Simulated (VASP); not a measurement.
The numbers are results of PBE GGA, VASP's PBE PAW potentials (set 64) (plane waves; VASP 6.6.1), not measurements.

The input files of a VASP run:

KPOINTS:
```
Automatic mesh
0
Gamma
6 9 1
0 0 0
```

POSCAR:
```
Zr(100) slab
1
    5.1817183512     0.0000000000     0.0000000000
    0.0000000000     3.2298235338     0.0000000000
    0.0000000000     0.0000000000    31.7818355520
Zr
12
Direct
  0.2500000000   0.5000000000   0.2954041181
  0.7500000000   0.0000000000   0.2683680311
  0.2500000000   0.0000000000   0.3822753206
  0.7500000000   0.5000000000   0.3514771862
  0.2500000000   0.5000000000   0.4703851756
  0.7500000000   1.0000000000   0.4402307564
  0.2500000000   0.0000000000   0.5597692436
  0.7500000000   0.5000000000   0.5296148244
  0.2500000000   0.5000000000   0.6485228138
  0.7500000000   0.0000000000   0.6177246794
  0.2500000000   0.0000000000   0.7316319689
  0.7500000000   0.5000000000   0.7045958819
```

INCAR:
```
! general
SYSTEM =Zr(100) slab
PREC   =Normal
ENCUT  =400   ! plane-wave cut-off (eV)
LREAL  =.False.   ! projection in real space or not
LASPH  =.True.

! electronic loop
EDIFF  =1E-6   ! SCF stop (eV)
NELM   =100
NELMIN =4
ALGO   =Normal   ! blocked Davidson
LMAXMIX=4

! smearing
ISMEAR =1   ! Methfessel-Paxton
SIGMA  =0.1   ! width (eV)

! functional
GGA    =PE

! output
LWAVE  =.False.
LCHARG =.False.
LORBIT =11   ! lm-projected
LVHAR  =.True.

! other
LDIPOL =.True.
IDIPOL =3
DIPOL  =0.5 0.5 0.5
```

POTCAR, in this order: Zr_sv (PBE.64 set). Program: vasp_std. Read from the step before: WAVECAR.

Output

File OUTCAR:
```
 ion  position               nearest neighbor table
   1  0.250  0.500  0.295-   4 3.14   4 3.14   2 3.17   2 3.17   2 3.17   2 3.17   3 3.20   3 3.20
  LATTYP: Found a simple orthorhombic cell.
 ALAT       =     3.2298235338
 B/A-ratio  =     1.6043348180
 C/A-ratio  =     9.8401151702
 Subroutine PRICEL returns:
 Original cell was already a primitive cell.
 Subroutine GETGRP returns: Found  8 space group operations
The static configuration has the point symmetry C_2h.
 The point group associated with its full space group is D_2h.
The dynamic configuration has the point symmetry C_2h.
 Subroutine INISYM returns: Found  8 space group operations
 Subroutine IBZKPT returns following result:
 Found     20 irreducible k-points:

 Following reciprocal coordinates:
            Coordinates               Weight
  0.000000  0.000000  0.000000      1.000000
  0.166667  0.000000  0.000000      2.000000
  0.333333  0.000000  0.000000      2.000000
  0.500000  0.000000  0.000000      1.000000
  0.000000  0.111111  0.000000      2.000000
  0.166667  0.111111  0.000000      4.000000
  0.333333  0.111111  0.000000      4.000000
  0.500000  0.111111  0.000000      2.000000
  0.000000  0.222222  0.000000      2.000000
  0.166667  0.222222  0.000000      4.000000
  0.333333  0.222222  0.000000      4.000000
  0.500000  0.222222  0.000000      2.000000
  0.000000  0.333333  0.000000      2.000000
  0.166667  0.333333  0.000000      4.000000
  0.333333  0.333333  0.000000      4.000000
  0.500000  0.333333  0.000000      2.000000
  0.000000  0.444444  0.000000      2.000000
  0.166667  0.444444  0.000000      4.000000
  0.333333  0.444444  0.000000      4.000000
  0.500000  0.444444  0.000000      2.000000
   k-points           NKPTS =     20   k-points in BZ     NKDIM =     20   number of bands    NBANDS=     86
   number of dos      NEDOS =    301   number of ions     NIONS =     12
   total plane-waves  NPLWV =  71680
   dimension x,y,z NGX =    28 NGY =   16 NGZ =  160
   dimension x,y,z NGXF=    56 NGYF=   32 NGZF=  320
   ions per type =              12
   PREC   = normal    normal or accurate (medium, high low for compatibility)
   ISTART =      1    job   : 0-new  1-cont  2-samecut
   ICHARG =      0    charge: 1-file 2-atom 10-const
   ISPIN  =      1    spin polarized calculation?
   LNONCOLLINEAR =      F non collinear calculations
   LSORBIT =      F    spin-orbit coupling
   INIWAV =      1    electr: 0-lowe 1-rand  2-diag
   ENCUT  =  400.0 eV  29.40 Ry    5.42 a.u.   8.45  5.27 51.83*2*pi/ulx,y,z
   NELM   =    100;   NELMIN=  4; NELMDL=  0     # of ELM steps
   EDIFF  = 0.1E-05   stopping-criterion for ELM
   LREAL  =      F    real-space projection
   NLSPLINE    = F    spline interpolate recip. space projectors
   LMAXMIX     =    4 max onsite mixed and CHGCAR
   VOSKOWN=      0    Vosko Wilk Nusair interpolation
   EDIFFG = 0.1E-04   stopping-criterion for IOM
   NSW    =      0    number of steps for IOM
   NBLOCK =      1;   KBLOCK =      1    inner block; outer block
   IBRION =     -1    ionic relax: 0-MD 1-quasi-New 2-CG
   NFREE  =      0    steps in history (QN), initial steepest desc. (CG)
   ISIF   =      2    stress and relaxation
   ISYM   =      2    0-nonsym 1-usesym 2-fastsym
   TEIN   =    0.0    initial temperature
   TEBEG  =    0.0;   TEEND  =   0.0 temperature during run
   SMASS  =  -3.00    Nose mass-parameter (am)
   PSTRESS=    0.0 pullay stress
   NELECT =     144.0000    total number of electrons
   EFERMI =   0.00;   METHOD = LEGACY
   ISMEAR =     1;   SIGMA  =   0.10  broadening in eV -4-tet -1-fermi 0-gaus
   IALGO  =     38    algorithm
   LDIAG  =      T    sub-space diagonalisation (order eigenvalues)
   IMIX   =      4    mixing-type and parameters
...
```

### OSZICAR
```
       N       E                     dE             d eps       ncg     rms          rms(c)
DAV:   1    -0.987787463676E+02   -0.98779E+02   -0.65878E-04  4564   0.915E-02    0.552E-02
DAV:   2    -0.987851790645E+02   -0.64327E-02   -0.25513E-02  4942   0.583E-01    0.317E-01
DAV:   3    -0.987784709462E+02    0.67081E-02   -0.18343E-02  5228   0.476E-01    0.206E-02
DAV:   4    -0.987785336965E+02   -0.62750E-04   -0.73202E-04  4416   0.524E-02    0.548E-03
DAV:   5    -0.987785375455E+02   -0.38490E-05   -0.41000E-05  3664   0.137E-02    0.306E-03
DAV:   6    -0.987785377522E+02   -0.20668E-06   -0.27025E-06  3216   0.499E-03
   1 F= -.98778538E+02 E0= -.98777216E+02  d E =-.396611E-02
```

**OUTCAR**
```
------------------------ aborting loop because EDIFF is reached ----------------------------------------
  FORCE on cell =-STRESS in cart. coord.  units (eV):
  Direction    XX          YY          ZZ          XY          YZ          ZX
  --------------------------------------------------------------------------------------
  Total       -3.1101357     -5.2214175     -1.2672527      0.0000000      0.0000000      0.0000000
  in kB       -9.3682474    -15.7277802     -3.8171765      0.0000000      0.0000000      0.0000000
  external PRESSURE =      -9.6377347 kB  Pullay stress =       0.0000000 kB
  volume of cell :      531.90
      direct lattice vectors                 reciprocal lattice vectors
     5.181718351  0.000000000  0.000000000     0.192986174  0.000000000  0.000000000
     0.000000000  3.229823534  0.000000000     0.000000000  0.309614439  0.000000000
     0.000000000  0.000000000 31.781835552     0.000000000  0.000000000  0.031464514
 POSITION                                       TOTAL-FORCE (eV/Angst)
 -----------------------------------------------------------------------------------
      1.29543      1.61491      9.38849        -0.000000      0.000000      0.017501
      3.88629      0.00000      8.52923         0.000000     -0.000000      0.024782
      1.29543      0.00000     12.14941         0.000000     -0.000000      0.012991
      3.88629      1.61491     11.17059         0.000000     -0.000000     -0.003579
      1.29543      1.61491     14.94970        -0.000000     -0.000000      0.035824
      3.88629      0.00000     13.99134         0.000000     -0.000000      0.025169
      1.29543      0.00000     17.79049        -0.000000     -0.000000     -0.025169
      3.88629      1.61491     16.83213         0.000000     -0.000000     -0.035824
      1.29543      1.61491     20.61125         0.000000      0.000000      0.003579
      3.88629      0.00000     19.63242         0.000000     -0.000000     -0.012991
      1.29543      0.00000     23.25261         0.000000     -0.000000     -0.024782
      3.88629      1.61491     22.39335         0.000000     -0.000000     -0.017501
 -----------------------------------------------------------------------------------
    total drift:                                0.000000     -0.000000     -0.000000
  FREE ENERGIE OF THE ION-ELECTRON SYSTEM (eV)
  ---------------------------------------------------
  free  energy   TOTEN  =       -98.7785377522 eV

  energy  without entropy=      -98.7745716390  energy(sigma->0) =      -98.77721571

 total charge

# of ion       s       p       d       tot
------------------------------------------
    1        2.233   5.947   1.630   9.810
    2        2.245   5.918   1.656   9.819
    3        2.233   5.960   1.614   9.807
    4        2.235   5.964   1.633   9.831
    5        2.231   5.960   1.607   9.797
    6        2.230   5.959   1.614   9.803
    7        2.230   5.959   1.614   9.803
    8        2.231   5.960   1.607   9.797
    9        2.235   5.964   1.633   9.831
   10        2.233   5.960   1.614   9.807
   11        2.245   5.918   1.656   9.819
   12        2.233   5.947   1.630   9.810
--------------------------------------------------
tot         26.812  71.416  19.507 117.735
```
(Selected blocks of OUTCAR.)

The run did not end as a converged relaxation.

The cell is a thin slab with vacuum, built from Zr (hcp): (100) face.
